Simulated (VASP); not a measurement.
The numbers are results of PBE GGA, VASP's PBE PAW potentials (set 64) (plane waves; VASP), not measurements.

Input for VASP

### INCAR
```
SYSTEM=Pt
PREC=Accurate; ENCUT=400; LREAL=.FALSE.
LASPH=.TRUE.
EDIFF=1E-6; NELM=100; ALGO=Normal
IMIX=1; AMIX=0.05; BMIX=3.0
LMAXMIX=6
ISMEAR=1; SIGMA=0.1
GGA=PE
ISIF=2
LWAVE=.FALSE.; LCHARG=.FALSE.
```

File KPOINTS:
```
Regular mesh
0
G
15 15 15
```

**POSCAR**
```
Pt
1
    0.0000000000     1.9144230000     1.9595530000
    1.9443220000     0.0000000000     1.9595530000
    1.9443220000     1.9144230000     0.0000000000
Pt
1
Direct
  0.0000000000   0.0000000000   0.0000000000
```

POTCAR, in this order: Pt (PBE.64 set). Program: vasp_std.

Unless said otherwise, spin-orbit coupling is left out, though it shifts the bands of the heavy elements here.

Problem. What does the run give for the energy per atom (σ→0), pressure, band gap (on the k-mesh)?

Solution. 
```yaml
energy per atom (σ→0): -6.035 eV/atom
band gap (on the k-mesh): none (metal, semimetal or under 0.01 eV)
pressure: 18.77 GPa
```

### OSZICAR
```
...
DAV:  91    -0.603451691732E+01    0.45864E-05   -0.19084E-06  4870   0.105E-02    0.176E-01
DAV:  92    -0.603451324691E+01    0.36704E-05   -0.17319E-06  4824   0.997E-03    0.168E-01
DAV:  93    -0.603451036743E+01    0.28795E-05   -0.15715E-06  4788   0.947E-03    0.160E-01
DAV:  94    -0.603450817356E+01    0.21939E-05   -0.14255E-06  4751   0.899E-03    0.153E-01
DAV:  95    -0.603450656819E+01    0.16054E-05   -0.12932E-06  4714   0.855E-03    0.146E-01
DAV:  96    -0.603450546743E+01    0.11008E-05   -0.11729E-06  4702   0.812E-03    0.139E-01
DAV:  97    -0.603450479975E+01    0.66768E-06   -0.10636E-06  4723   0.771E-03
   1 F= -.60345048E+01 E0= -.60346635E+01  d E =0.476062E-03
```

The crystal is fcc Pt with its cell strained to a face-centred orthorhombic one (Fmmm). The cell was held fixed, not relaxed at this level. The run is one of a series of settings (AMIX = 0.05, BMIX = 3.0, IMIX = 1 against the base run), some of them coarse on purpose.
